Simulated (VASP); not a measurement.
Computed with r2SCAN+rVV10, VASP's PBE PAW potentials (set 64) (plane waves; VASP 6.6.1).

Input for VASP

### INCAR
```
# general
SYSTEM  =ZrN
PREC    =Accurate
ENCUT   =520
LREAL   =.FALSE.
LASPH   =.TRUE.   # aspherical one-centre terms

# electronic loop
EDIFF   =1E-6
NELM    =100   # most electronic steps
ALGO    =Normal
LMAXMIX =4   # l cut-off of mixed one-centre charges
LMIXTAU =.TRUE.

# smearing
ISMEAR  =1
SIGMA   =0.1   # width (eV)

# functional
METAGGA =R2SCAN
LUSE_VDW=.TRUE.
BPARAM  =11.95
CPARAM  =0.0093

# ions
IBRION  =2   # conjugate gradients
NSW     =60
ISIF    =3   # ions, shape and volume
EDIFFG  =-0.01   # ionic stop

# output
LWAVE   =.FALSE.
LCHARG  =.FALSE.
```

POSCAR:
```
ZrN
1.0
  0.0000000000   2.2901457956   2.2901457956
  2.2901457956   0.0000000000   2.2901457956
  2.2901457956   2.2901457956   0.0000000000
N Zr
1 1
Direct
  0.0000000000   0.0000000000   0.0000000000
  0.5000000000   0.5000000000   0.5000000000
```

### KPOINTS
```
Regular mesh
0
Gamma
  12 12 12
0 0 0
```

POTCAR, in this order: N Zr_sv (PBE.64 set). Program: vasp_std.

Output

**OSZICAR**
```
       N       E                     dE             d eps       ncg     rms          rms(c)
DAV:   1     0.998202314856E+02    0.99820E+02   -0.93951E+03  1736   0.143E+03
DAV:   2    -0.373952901935E+02   -0.13722E+03   -0.13067E+03  2068   0.378E+02
DAV:   3    -0.462078986177E+02   -0.88126E+01   -0.86886E+01  3092   0.841E+01
DAV:   4    -0.463729869315E+02   -0.16509E+00   -0.16491E+00  2104   0.878E+00
DAV:   5    -0.463749219161E+02   -0.19350E-02   -0.19347E-02  2476   0.889E-01    0.239E+01
DAV:   6    -0.348069473417E+02    0.11568E+02   -0.12604E+01  2236   0.366E+01    0.738E+00
DAV:   7    -0.358536512759E+02   -0.10467E+01   -0.75401E-01  2004   0.903E+00    0.478E+00
DAV:   8    -0.346406348231E+02    0.12130E+01   -0.79550E-01  1968   0.113E+01    0.135E+00
DAV:   9    -0.355815906578E+02   -0.94096E+00   -0.44170E-01  1924   0.782E+00    0.130E+00
DAV:  10    -0.355791664905E+02    0.24242E-02   -0.72726E-02  2056   0.220E+00    0.827E-01
DAV:  11    -0.355807329089E+02   -0.15664E-02   -0.67784E-03  2028   0.700E-01    0.454E-01
DAV:  12    -0.355788682400E+02    0.18647E-02   -0.15250E-02  2156   0.126E+00    0.113E-01
DAV:  13    -0.355795274037E+02   -0.65916E-03   -0.15012E-03  2300   0.330E-01    0.135E-01
DAV:  14    -0.355795149110E+02    0.12493E-04   -0.33283E-05  2136   0.525E-02    0.132E-01
DAV:  15    -0.355793718928E+02    0.14302E-03   -0.64632E-04  1956   0.220E-01    0.106E-01
DAV:  16    -0.355793811723E+02   -0.92795E-05   -0.88506E-04  2104   0.215E-01    0.239E-02
DAV:  17    -0.355793860656E+02   -0.48932E-05   -0.54261E-05  2560   0.586E-02    0.299E-02
DAV:  18    -0.355793873813E+02   -0.13158E-05   -0.21304E-07  1148   0.515E-03    0.306E-02
DAV:  19    -0.355793719382E+02    0.15443E-04   -0.10244E-05  1784   0.380E-02    0.114E-02
DAV:  20    -0.355793867382E+02   -0.14800E-04   -0.41101E-05  2064   0.521E-02    0.147E-02
DAV:  21    -0.355793861204E+02    0.61779E-06   -0.12872E-06  1032   0.137E-02
   1 F= -.35579386E+02 E0= -.35579632E+02  d E =-.355794E+02
```

**OUTCAR**
```
------------------------ aborting loop because EDIFF is reached ----------------------------------------
  FORCE on cell =-STRESS in cart. coord.  units (eV):
  Direction    XX          YY          ZZ          XY          YZ          ZX
  --------------------------------------------------------------------------------------
  Total       -0.0166747     -0.0166747     -0.0166747     -0.0000000      0.0000000     -0.0000000
  in kB       -1.1121108     -1.1121108     -1.1121108     -0.0000000      0.0000000     -0.0000000
  external PRESSURE =      -1.1121108 kB  Pullay stress =       0.0000000 kB
  volume of cell :       24.02
      direct lattice vectors                 reciprocal lattice vectors
     0.000000000  2.290145796  2.290145796    -0.218326711  0.218326711  0.218326711
     2.290145796  0.000000000  2.290145796     0.218326711 -0.218326711  0.218326711
     2.290145796  2.290145796  0.000000000     0.218326711  0.218326711 -0.218326711
 POSITION                                       TOTAL-FORCE (eV/Angst)
 -----------------------------------------------------------------------------------
      0.00000      0.00000      0.00000         0.000000     -0.000000      0.000000
      2.29015      2.29015      2.29015        -0.000000      0.000000     -0.000000
 -----------------------------------------------------------------------------------
    total drift:                                0.000000     -0.000000      0.000000
  FREE ENERGIE OF THE ION-ELECTRON SYSTEM (eV)
  ---------------------------------------------------
  free  energy   TOTEN  =       -35.5793861204 eV

  energy  without entropy=      -35.5801233807  energy(sigma->0) =      -35.57963187

 reached required accuracy - stopping structural energy minimisation
```
(Selected blocks of OUTCAR.)

The structure comes from a measured ZrN entry (Fm-3m) of the Crystallography Open Database, whose conditions weren't checked. It was relaxed first. The start is the result of an earlier pass. The electron count is odd and the run is not spin-polarised, which forces a metal.
